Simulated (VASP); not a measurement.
The cell holds one GaN (wurtzite) (1 0 -1 0) slab, with vacuum along c, ions free to move until forces fall under 0.03 eV/Å, no reconstruction beyond this cell, dipole correction on. Ionisation potential and electron affinity count from the cell's own band edges, surface states included.

Input:

```xyz
24
Lattice="5.2406 0.0000 0.0000 0.0000 3.2197 0.0000 0.0000 0.0000 31.8693" Properties=species:S:1:pos:R:3 pbc="T T T"
Ga     0.1454     0.0000    23.1060
Ga     2.5790     1.6098    22.5620
Ga     0.0093     1.6098    20.5455
Ga     2.5984     0.0000    19.6809
Ga     0.0018     0.0000    17.7876
Ga     2.6170     1.6098    16.8732
Ga     5.2373     1.6098    14.9961
Ga     2.6221     0.0000    14.0817
Ga     5.2187     0.0000    12.1884
Ga     2.6296     1.6098    11.3238
Ga     5.1993     1.6098     9.3072
Ga     2.7657     0.0000     8.7632
N      1.9545     0.0000    23.3708
N      4.5494     1.6098    22.4763
N      1.9706     1.6098    20.5951
N      4.5821     0.0000    19.6577
N      1.9737     0.0000    17.7994
N      4.5947     1.6098    16.8650
N      1.9744     1.6098    15.0043
N      4.5940     0.0000    14.0699
N      1.9618     0.0000    12.2115
N      4.5909     1.6098    11.2742
N      1.9291     1.6098     9.3929
N      4.5748     0.0000     8.4985
```

The numbers are results of PBE GGA, VASP's PBE PAW potentials (set 64) (plane waves; VASP), not measurements. Run with 450 eV cut-off, 4×6×1 Γ-centred mesh, Gaussian smearing of 0.050 eV, potentials Ga_d N.

Slab and bulk use different k-meshes, so the surface energy is good to a few per cent at best.

- surface energy: 98 meV/Å²
- ionisation potential: 5.72 eV
- electron affinity: 4.21 eV
- band gap (on the k-mesh): 1.51 eV

The cell is a thin slab with vacuum, built from GaN (wurtzite): (100) face.
